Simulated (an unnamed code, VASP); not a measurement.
# Cross-check of Bi between VASP and the unnamed code, part 2 of 2

One calculation is typed for both programs; each brings its own data sets. How far apart do they land? The cell is taken from a series of runs on this material, whose earlier steps may have relaxed, scaled, displaced or heated it; both programs get it as it stands.

VASP 6.6.1 and the unnamed code.

So far: Set-up; VASP: zone-centre phonons, PBE, pair 1.

## (3) the unnamed code: zone-centre phonons, PBE, pair 1

Level of this step: the unnamed code beside VASP: Kohn-Sham DFT, plane waves, PBE (unnamed code).

The unnamed code runs on its PAW soft_1 files.

The same cell, functional and mesh now go to the unnamed code, which takes its cutoff from its data sets.

File input.yaml:

```yaml
crystal:
  lattice:
    - [4.3410600945, 0.0, 0.0]
    - [-2.1705300472, 3.909847054, 0.0]
    - [0.0, 0.0, 27.26]
  atoms:
    - { symbol: Bi, position: [0.3351131383, 0.6702262767, 0.3978598254] }
    - { symbol: Bi, position: [0.6648868617, 0.3297737233, 0.3358158899] }
  periodic: [true, true, false]
kpoints:
  mp_grid: { grid: [9, 9, 1] }
hamiltonian:
  xc: pbe
  pseudopotentials: { kind: paw, paw: { folder: soft_1 } }
scf:
  occupations: { method: fixed }
output:
  eigenvalues: true
phonons:
  method: dfpt
```

Command:

```console
$ dft run input.yaml --threads 4 --pin off --max-ram 16384MiB --backend cpu --events-out ev --progress --plain --runs-dir out
```

Numbers of over 12 decimals in the logs are rounded to 6 here.

Log:

```text
Warning: crystal.symmetry: narrowed to the stabiliser of the run's FFT grids — unitary ops 4 → 2. A phonons.method: dfpt run fills in the rows of the dynamical matrix that it does not solve by its symmetry operations, which is exact only for operations that map its FFT grids onto themselves: filled in by any other, the frequencies could depend on the order in which like atoms are typed, or, by more than the grids' own error, on where the crystal sits among the grids' points. Excluded: 2 operations. The run can therefore solve more perturbations, solve them on more k-points, or both, and cost more. [rest of the remark cut]
Engine: dft, aarch64-unknown-linux-gnu
Pseudopotentials: kind: paw
Pseudopotential: Bi, paw, valence charge 15, recommended cutoff 420 eV (normal), soft_1/Bi.paw
Functional definition: PBE
  parameter kappa = 0.804
  parameter beta = 0.066725
  exchange = pbe_x(kappa = kappa, mu = beta*pi^2/3)
  correlation = pbe_c(beta = beta)
Crystal: 2 atoms, lattice volume = 462.681 Å³
Basis set: ecut = 420 eV, 9085 PW (Γ), exchange–correlation on 60×60×384 points (8 copies of the dense FFT grid, shifted against one another)
Bands: 19, of which v1, the nominal top of the filled ones, is band 15 counted from 1 (14 counted from 0)
Symmetry: 4 space group operations
k-points: 25 of 81 (irreducible under 2 space group operations, time reversal used)
Non-local potential: Bi, projectors of the file, l = 0: 2, l = 1: 2, l = 2: 2, l = 3: 1
PAW form: soft (Blöchl's): semilocal exchange-correlation on the pseudo side does not see the compensation charge
PAW one-centre angular grid: Bi, 590 points (default); XC on 64 Gauss nodes
Initial density: superposition of atomic densities (neutral atoms: chi_scale 0, normalization atom)
Initial wavefunctions: pseudopotential atomic-orbital guess
Functional: x = pbe(κ = 0.804, μ = 0.219515), c = pbe(β = 0.066725)
iter 1 solved again at ethr=8.10e-4 eV; its pass at ethr=3.10e-3 eV (dr2=2.43e-1 eV) is discarded
SCF iter   1: F=—  HF=-24798.273245 eV  |F-HF|=—  |Δ(HF+E_count)|=         —  Δρ=6.27e-3  dr2=2.47e-1  ethr=8.10e-4  ⟨swp⟩=1.9  Hψ=3214  notcnv=0  defer=41
preconditioner: auto → Resta (q_TF=auto, 1.729 Å⁻¹)  ε∞=1.5  [insulator: Δε(μ)=0.490 eV  Ē_g=6.628 eV  n_scr=44 (ndim 8)  ℏωp=4.9 eV  f_vac=0.764  ε∞_Penn≈1.5  vacuum switching on, ρ_ref=3.2e-3 e/Å³]
SCF iter   2: F=—  HF=-24798.234706 eV  |F-HF|=—  |Δ(HF+E_count)|=   3.85e-2  Δρ=3.32e-3  dr2=5.21e-2  ethr=8.10e-4  ⟨swp⟩=2.6  Hψ=655  notcnv=0  defer=50
SCF iter   3: F=—  HF=-24798.230054 eV  |F-HF|=—  |Δ(HF+E_count)|=   4.65e-3  Δρ=5.53e-4  dr2=1.77e-3  ethr=1.74e-4  ⟨swp⟩=3.6  Hψ=984  notcnv=0  defer=50
SCF iter   4: F=—  HF=-24798.229943 eV  |F-HF|=—  |Δ(HF+E_count)|=   1.12e-4  Δρ=1.52e-4  dr2=9.38e-5  ethr=5.88e-6  ⟨swp⟩=3.7  Hψ=1055  notcnv=0  defer=50
SCF iter   5: F=—  HF=-24798.229985 eV  |F-HF|=—  |Δ(HF+E_count)|=   4.24e-5  Δρ=2.68e-5  dr2=4.15e-6  ethr=3.13e-7  ⟨swp⟩=3.1  Hψ=961  notcnv=0  defer=50
SCF iter   6: F=—  HF=-24798.229998 eV  |F-HF|=—  |Δ(HF+E_count)|=   1.26e-5  Δρ=4.62e-6  dr2=1.12e-7  ethr=1.38e-8  ⟨swp⟩=3.3  Hψ=970  notcnv=0  defer=50
SCF iter   7: F=—  HF=-24798.230097 eV  |F-HF|=—  |Δ(HF+E_count)|=   9.91e-5  Δρ=1.86e-6  dr2=2.04e-8  ethr=3.74e-10  ⟨swp⟩=3.5  Hψ=1160  notcnv=0  defer=49
SCF iter   8: F=—  HF=-24798.230097 eV  |F-HF|=—  |Δ(HF+E_count)|=   3.12e-9  Δρ=2.53e-7  dr2=2.59e-10  ethr=6.80e-11  ⟨swp⟩=2.4  Hψ=907  notcnv=0  defer=49
SCF iter   9: F=-24798.230097 eV  HF=-24798.230097 eV  |F-HF|=6.55e-11  |Δ(HF+E_count)|=  4.33e-10  Δρ=6.74e-8  dr2=2.18e-11  ethr=1.00e-12  ⟨swp⟩=22.0  Hψ=5028  notcnv=0
SCF 1 converged in 9 iterations: F = -24798.230097 eV  dr2 = 2.18e-11
  greatest PAW one-centre occupation: 0.987 electrons in one spin orbital (limit 2), on the Bi atom at site 1 (counted from 0), in its partial waves of l = 2
DFPT response loops at Γ: preconditioner auto → none (the input reference at scf.mixing.eps_inf says where Resta's filter doesn't serve); β = 0.50; Broyden in place of MSR1
SCF converged after 9 iterations
Free energy (F): -24798.230097 eV
Harris-Foulkes:  -24798.230097 eV  (|F-HF|=6.55e-11)
Internal energy: -24798.230097 eV  (E = F + TS)
E sigma→0 (E₀):  -24798.230097 eV
Fermi energy:    -4.233932 eV
--- Per-component energies (eV) ---
  E_band       = -624.750766
  E_kinetic    = 506.700981
  E_local      = -30114.921333  (includes V_loc(G=0)·N_el)
  E_nonlocal   = 815.681081
  E_hartree    = 14508.526481
  E_xc         = -301.034265
  E_vxc        = -259.251588  (∫ρ·V_xc dr)
  E_paw        = -21327.141897  (= ΣΔE_a)
  E_vpaw       = -590.013366  (= ΣTr[D̂ρ^β])
  E_aug_tail   = 0.000422  (compensation charges beyond the density's cutoff)
  E_ewald      = 11113.958432
  E_smearing   = -0.000000  (= −TS)
  E_closure    = -0.000000  (closes the sum)
  Σ components = -24798.230097   (vs F -24798.230097, Δ=0.00e0)
--- Band table (eV; the first three rows and the last of 25) ---
  k-point 0: bands = [... 11 lower, -12.6059, -4.8224, -4.4961, -4.2339, -3.8239, -1.8365 (-1.8365°), -1.7154, -0.3779]
  k-point 1: bands = [... 11 lower, -12.6661, -5.4695, -4.8130, -4.4494, -2.9495, -2.1810, -1.5097, -0.2479]
  k-point 2: bands = [... 11 lower, -12.8740, -6.4227, -4.9331, -4.8737, -3.0613, -1.7057, -1.1638, 0.0518]
  k-point 24: bands = [... 11 lower, -13.4529, -6.7071, -6.6524, -5.2323, -2.1356, -2.1064, -1.3820, 1.0073]
  ° read free of the cell's end (the report's vacuum.weakly_bound_levels)
--- Phonons (Γ-DFPT): 6 representative perturbations + reference, on 25 of 81 k-points (Σ response iterations 22) ---
  ASR residual: 9.164e-5 → 0.000e0 eV/Å²; symmetrization residual: 6.756e-6 eV/Å²
  The last average, over the group as it would stand without the narrowing to the FFT grids, took up to 1.776e-15 eV/Å² of the zone centre's force constants
  ASR residual per site (eV/Å²): 9.16e-5 9.16e-5
  Γ frequencies (cm⁻¹): 0.00 0.00 0.00 108.18 110.36 136.30
  non-analytic LO–TO correction: not included (Born effective charges unavailable; polar crystals: no LO–TO splitting at Γ)
```

Elapsed: 31 s, on 4 threads of Arm Neoverse V2, shared host; peak memory 1.2 GiB.

Reading the cycles: dr2 is the Hartree energy of the density residual (eV), the measure of convergence; HF is the Harris–Foulkes estimate of the energy, which meets the free energy F at convergence.

## (4) Comparison

Known differences besides the potentials themselves: fixed occupations in the unnamed code, narrow Gaussian smearing in VASP; the unnamed code cuts the interaction across the vacuum, VASP repeats the sheet without a dipole correction; the cutoff is 420 eV in the unnamed code and 500 eV in VASP. Total energies have different zeros and are not compared.

The two programs side by side:

```csv
quantity,unnamed code,VASP,difference
optical mode 1 (cm⁻¹),108.2,108.2,-0.04 %
optical mode 2 (cm⁻¹),110.4,110.2,+0.18 %
optical mode 3 (cm⁻¹),136.3,136.5,-0.16 %
```

Modes are paired by rising frequency, not by their patterns, so a pair may set unlike modes beside each other; they are those without the splitting of longitudinal modes. Where the cell holds vacuum, a pressure given here is an average over it and none of the material.

## (5) VASP: zone-centre phonons, PBE, pair 2

Second derivatives magnify differences that forces hide, and they need a tight electronic threshold.

File INCAR:

```
SYSTEM = Bi
PREC = Accurate
ENCUT = 500
EDIFF = 1E-08
NELM = 120
ISMEAR = 0
SIGMA = 0.01
LREAL = .FALSE.
ALGO = Normal
GGA = PE
NBANDS = 21
LORBIT = 11
LWAVE = .FALSE.
LCHARG = .FALSE.
ISIF = 2
IBRION = 8
LASPH = .TRUE.
GGA_COMPAT = .FALSE.
EFERMI = MIDGAP
NELMDL = -8
KPAR = 2
```

File POSCAR:

```
Bi
1.0
    4.4278812964      0.0000000000      0.0000000000
   -2.2139406482      3.8346576876      0.0000000000
    0.0000000000      0.0000000000     27.2600000000
Bi
2
Direct
    0.3333333334      0.6666666668      0.3978682914
    0.6666666668      0.3333333334      0.3358074239
```

File KPOINTS:

```
Automatic mesh
0
Gamma
9 9 1
0 0 0
```

Potentials, in the order of the species: Bi_d (PBE family, release 64).

Command:

```console
$ mpirun -np 2 vasp_std
```

Log:

```text
[... set-up lines as in an earlier step ...]
 entering main loop
       N       E                     dE             d eps       ncg     rms          rms(c)
DAV:   1     0.205581125531E+03    0.20558E+03   -0.13167E+04   720   0.101E+03
DAV:   2     0.835004292465E+01   -0.19723E+03   -0.19406E+03   577   0.285E+02
DAV:   3    -0.705020209391E+01   -0.15400E+02   -0.15338E+02   602   0.982E+01
DAV:   4    -0.756652701922E+01   -0.51632E+00   -0.51600E+00   648   0.189E+01
[...]
DAV:  24    -0.753922485417E+01   -0.18293E-06   -0.74514E-10   450   0.191E-04    0.145E-05
DAV:  25    -0.753922489794E+01   -0.43773E-07    0.21591E-09   432   0.923E-05    0.823E-06
DAV:  26    -0.753922490234E+01   -0.43956E-08    0.28199E-09   383   0.793E-05
   1 F= -.75392249E+01 E0= -.75392249E+01  d E =0.000000E+00
 Linear response reoptimize wavefunctions to high precision
DAV:   1    -0.753922490397E+01   -0.16289E-08    0.29091E-09   373   0.389E-05
DAV:   2    -0.753922490394E+01    0.29104E-10    0.29186E-09   377   0.182E-05
[...]
RMM:  14    -0.333784867067E+00   -0.32803E-07    0.51255E-09  3284   0.304E-05    0.767E-07
RMM:  15    -0.333784887559E+00   -0.20492E-07    0.15017E-09  3260   0.181E-05    0.471E-07
RMM:  16    -0.333784885213E+00    0.23458E-08    0.99246E-10  2634   0.958E-06    0.235E-07
 first order change of Fermi-energy  -0.79446E+00
 force on displaced ion       1 direction 1 :  -4.614  -0.000  -0.000
 Linear response progress:
  Degree of freedom:   2/  2
       N       E                     dE             d eps       ncg     rms          rms(c)
RMM:   1    -0.360123354265E+00   -0.36012E+00    0.25559E-01   672   0.855E+00
RMM:   2    -0.368988153386E+00   -0.88648E-02   -0.23308E-02   863   0.117E+00    0.548E-02
RMM:   3    -0.368909412646E+00    0.78741E-04   -0.18665E-03   912   0.344E-01    0.320E-02
RMM:   4    -0.368662479190E+00    0.24693E-03   -0.24766E-04   920   0.132E-01    0.114E-02
[...]
RMM:  15    -0.368752834098E+00   -0.16695E-06   -0.32717E-08   889   0.122E-04    0.137E-05
RMM:  16    -0.368753065916E+00   -0.23182E-06   -0.29522E-08   974   0.103E-04    0.613E-06
RMM:  17    -0.368753073757E+00   -0.78412E-08   -0.25019E-08   971   0.482E-05    0.347E-06
 first order change of Fermi-energy   0.24439E+01
 force on displaced ion       1 direction 3 :  -0.000  -0.000  -7.163
 Linear response finished
```

Parts of OUTCAR (step 5):

```text
  Total       -0.6246521     -0.6246521     -0.0025479      0.0000000      0.0000000      0.0000000
  in kB       -2.1622226     -2.1622226     -0.0088194      0.0000000      0.0000000      0.0000000
  external PRESSURE =      -1.4444215 kB  Pullay stress =       0.0000000 kB

 POSITION                                       TOTAL-FORCE (eV/Angst)
 -----------------------------------------------------------------------------------
      0.00000      2.55644     10.84589         0.000000     -0.000000      0.014626
      2.21394      1.27822      9.15411        -0.000000      0.000000     -0.014626
 -----------------------------------------------------------------------------------
    total drift:                               -0.000000     -0.000001      0.000132

[... 2 further parts left out ...]
```

## (6) the unnamed code: zone-centre phonons, PBE, pair 2

The same cell, functional and mesh now go to the unnamed code, which takes its cutoff from its data sets.

The cell is taken from a series of runs on this material, whose earlier steps may have relaxed, scaled, displaced or heated it; both programs get it as it stands.

input.yaml, the sections that differ from step 3:

```yaml
crystal:
  lattice:
    - [4.4278812964, 0.0, 0.0]
    - [-2.2139406482, 3.8346576876, 0.0]
    - [0.0, 0.0, 27.26]
  atoms:
    - { symbol: Bi, position: [0.3333333333, 0.6666666667, 0.3978682914] }
    - { symbol: Bi, position: [0.6666666667, 0.3333333333, 0.3358074239] }
  periodic: [true, true, false]
# kpoints, hamiltonian, scf, output, phonons: as in step 3
```

Command:

```console
$ dft run input.yaml --threads 4 --pin off --max-ram 16384MiB --backend cpu --events-out ev --progress --plain --runs-dir out
```

Log:

```text
[...]
Crystal: 2 atoms, lattice volume = 462.859 Å³
Basis set: ecut = 420 eV, 9097 PW (Γ), exchange–correlation on 60×60×384 points (8 copies of the dense FFT grid, shifted against one another)
Bands: 19, of which v1, the nominal top of the filled ones, is band 15 counted from 1 (14 counted from 0)
Symmetry: 12 space group operations
[...]
k-point 2: bands = [... 11 lower, -12.8560, -6.3569, -5.0532, -4.9039, -3.1872, -1.6221, -1.2490, 0.0633]
  k-point 24: bands = [... 11 lower, -13.4552, -6.6598, -6.6347, -5.2682, -2.1078, -2.0878, -1.2300, 0.9592]
[...]
ASR residual: 9.624e-5 → 0.000e0 eV/Å²; symmetrization residual: 2.842e-5 eV/Å²
[...]
ASR residual per site (eV/Å²): 5.63e-5 9.62e-5
  Γ frequencies (cm⁻¹): 0.00 0.00 0.00 109.46 109.46 136.29
[...]
[key lines of the parts left out:]
SCF converged after 8 iterations
Free energy (F): -24798.236924 eV
Fermi energy:    -4.371199 eV
```

Wall time 23 s (4 threads of Arm Neoverse V2, shared host); peak memory 1.2 GiB.

## (7) Comparison

Both answers:

```csv
quantity,unnamed code,VASP,difference
optical mode 1 to 2 (cm⁻¹),109.5,109.6,-0.10 %
optical mode 3 (cm⁻¹),136.3,136.5,-0.18 %
```

Modes are paired by rising frequency, not by their patterns, so a pair may set unlike modes beside each other; they are those without the splitting of longitudinal modes. Where the cell holds vacuum, a pressure given here is an average over it and none of the material.

## (8) VASP: zone-centre phonons, PBE, pair 3

Second derivatives magnify differences that forces hide, and they need a tight electronic threshold.

INCAR is that of step 5.

File POSCAR:

```
Bi
1.0
    4.3410600945      0.0000000000      0.0000000000
   -2.1705300472      3.9474417372      0.0000000000
    0.0000000000      0.0000000000     27.2600000000
Bi
2
Direct
    0.3354881979      0.6709763958      0.3977024188
    0.6645118021      0.3290236042      0.3359732965
```

KPOINTS is that of step 5.

Command:

```console
$ mpirun -np 2 vasp_std
```

Log:

```text
[... set-up lines as in an earlier step ...]
 entering main loop
       N       E                     dE             d eps       ncg     rms          rms(c)
DAV:   1     0.205642508441E+03    0.20564E+03   -0.13213E+04  1530   0.100E+03
DAV:   2     0.858543144950E+01   -0.19706E+03   -0.19373E+03  1206   0.283E+02
DAV:   3    -0.702688312332E+01   -0.15612E+02   -0.15532E+02  1255   0.968E+01
DAV:   4    -0.755022881868E+01   -0.52335E+00   -0.52312E+00  1344   0.186E+01
[...]
DAV:  24    -0.752216068913E+01   -0.51949E-07    0.33120E-09  1035   0.132E-04    0.174E-05
DAV:  25    -0.752216074680E+01   -0.57667E-07    0.32178E-09   882   0.106E-04    0.878E-06
DAV:  26    -0.752216075563E+01   -0.88344E-08    0.39034E-09   839   0.686E-05
   1 F= -.75221608E+01 E0= -.75221608E+01  d E =-.120920-143
 Linear response reoptimize wavefunctions to high precision
DAV:   1    -0.752216076088E+01   -0.52501E-08    0.39665E-09   872   0.353E-05
DAV:   2    -0.752216076091E+01   -0.27285E-10    0.40045E-09   810   0.176E-05
[...]
RMM:  15    -0.334896528591E+00   -0.13566E-07   -0.92664E-09  1892   0.208E-05    0.107E-06
RMM:  16    -0.334896518421E+00    0.10170E-07   -0.36493E-09  1818   0.130E-05    0.601E-07
RMM:  17    -0.334896516370E+00    0.20504E-08   -0.21550E-09  1724   0.821E-06    0.254E-07
 first order change of Fermi-energy   0.98990E+00
 force on displaced ion       1 direction 2 :  -0.000  -4.441  -0.241
 Linear response progress:
  Degree of freedom:   3/  3
       N       E                     dE             d eps       ncg     rms          rms(c)
RMM:   1    -0.360100288981E+00   -0.36010E+00    0.25806E-01  1403   0.858E+00
RMM:   2    -0.368954494592E+00   -0.88542E-02   -0.23249E-02  1801   0.117E+00    0.545E-02
RMM:   3    -0.368869331923E+00    0.85163E-04   -0.18844E-03  1899   0.344E-01    0.319E-02
RMM:   4    -0.368614639210E+00    0.25469E-03   -0.24506E-04  1921   0.131E-01    0.113E-02
[...]
RMM:  18    -0.368704878865E+00    0.14425E-07   -0.20930E-08  2062   0.398E-05    0.177E-06
RMM:  19    -0.368704905676E+00   -0.26811E-07   -0.29999E-08  2067   0.215E-05    0.930E-07
RMM:  20    -0.368704900785E+00    0.48911E-08   -0.87666E-09  2021   0.122E-05    0.510E-07
 first order change of Fermi-energy   0.24206E+01
 force on displaced ion       1 direction 3 :  -0.000  -0.243  -7.039
 Linear response finished
```

Parts of OUTCAR (step 8):

```text
  Total       -0.2969845     -1.1939734     -0.0035042     -0.0000000     -0.0010003     -0.0000000
  in kB       -1.0186076     -4.0951316     -0.0120189     -0.0000000     -0.0034309     -0.0000000
  external PRESSURE =      -1.7085860 kB  Pullay stress =       0.0000000 kB

 POSITION                                       TOTAL-FORCE (eV/Angst)
 -----------------------------------------------------------------------------------
      0.00000      2.64864     10.84137        -0.000000     -0.000065      0.014123
      2.17053      1.29880      9.15863         0.000000      0.000065     -0.014123
 -----------------------------------------------------------------------------------
    total drift:                                0.000015     -0.000022      0.000108

[... 1 part as in an earlier step ...]

[... 1 further part left out ...]
```

## (9) the unnamed code: zone-centre phonons, PBE, pair 3

The same cell, functional and mesh now go to the unnamed code, which takes its cutoff from its data sets.

The cell is taken from a series of runs on this material, whose earlier steps may have relaxed, scaled, displaced or heated it; both programs get it as it stands.

input.yaml, the sections that differ from step 6:

```yaml
crystal:
  lattice:
    - [4.3410600945, 0.0, 0.0]
    - [-2.1705300472, 3.9474417372, 0.0]
    - [0.0, 0.0, 27.26]
  atoms:
    - { symbol: Bi, position: [0.3354881979, 0.6709763958, 0.3977024188] }
    - { symbol: Bi, position: [0.6645118021, 0.3290236042, 0.3359732965] }
  periodic: [true, true, false]
# kpoints, hamiltonian, scf, output, phonons: as in step 6
```

Command:

```console
$ dft run input.yaml --threads 4 --pin off --max-ram 16384MiB --backend cpu --events-out ev --progress --plain --runs-dir out
```

Log:

```text
[...]
Crystal: 2 atoms, lattice volume = 467.130 Å³
Basis set: ecut = 420 eV, 9185 PW (Γ), exchange–correlation on 64×64×384 points (8 copies of the dense FFT grid, shifted against one another)
Bands: 19, of which v1, the nominal top of the filled ones, is band 15 counted from 1 (14 counted from 0)
Symmetry: 4 space group operations
[...]
k-point 2: bands = [... 11 lower, -12.8890, -6.4350, -4.9262, -4.8653, -3.0447, -1.7720, -1.1821, 0.0452]
  k-point 24: bands = [... 11 lower, -13.4670, -6.7152, -6.6409, -5.2194, -2.1501, -2.1127, -1.4610, 0.9596]
  ° read free of the cell's end (the report's vacuum.weakly_bound_levels)
[...]
ASR residual: 1.054e-4 → 0.000e0 eV/Å²; symmetrization residual: 2.121e-5 eV/Å²
[...]
ASR residual per site (eV/Å²): 1.05e-4 1.05e-4
  Γ frequencies (cm⁻¹): 0.00 0.00 0.00 107.08 109.96 135.46
[...]
[key lines of the parts left out:]
SCF converged after 9 iterations
Free energy (F): -24798.219939 eV
Fermi energy:    -4.247737 eV
```

It took 31 s on 4 threads of Arm Neoverse V2, shared host; peak memory 1.3 GiB.

## (10) Comparison

Both answers:

```csv
quantity,unnamed code,VASP,difference
optical mode 1 (cm⁻¹),107.1,107.2,-0.14 %
optical mode 2 (cm⁻¹),110.0,109.8,+0.17 %
optical mode 3 (cm⁻¹),135.5,135.6,-0.08 %
```

Modes are paired by rising frequency, not by their patterns, so a pair may set unlike modes beside each other; they are those without the splitting of longitudinal modes. Where the cell holds vacuum, a pressure given here is an average over it and none of the material.

## (11) What came out

| Quantity | Value |
| --- | --- |
| r.m.s. difference of the optical zone-centre modes, each program's sorted by frequency (zone-centre phonons, PBE, pair 1) | 0.17 cm⁻¹ |
| r.m.s. difference of the optical zone-centre modes, each program's sorted by frequency (zone-centre phonons, PBE, pair 2) | 0.17 cm⁻¹ |
| r.m.s. difference of the optical zone-centre modes, each program's sorted by frequency (zone-centre phonons, PBE, pair 3) | 0.15 cm⁻¹ |

**Reading.** The r.m.s. difference of the optical zone-centre modes, each program's sorted by frequency is 0.17 cm⁻¹ (zone-centre phonons, PBE, pair 1). 1 further pair of this series is not shown here. Such differences can come from data sets, numerical settings and the points named under the comparisons, not from the functional's error against experiment.

[Lines on the potential files, build, host, timing and source positions are cut from VASP's logs without a mark.]

[Logs are printed without paths, hosts, clocks, repeated set-up lines and the standing remarks that a program may print on its own settings, such as how far it seeks lower states.]

[Hosts, paths, dates, database ids (printed as entryN), source tags and the programs' standing remarks are cut or masked in the printed files.]

[VASP runs that did not converge can be left out without a line of their own.]
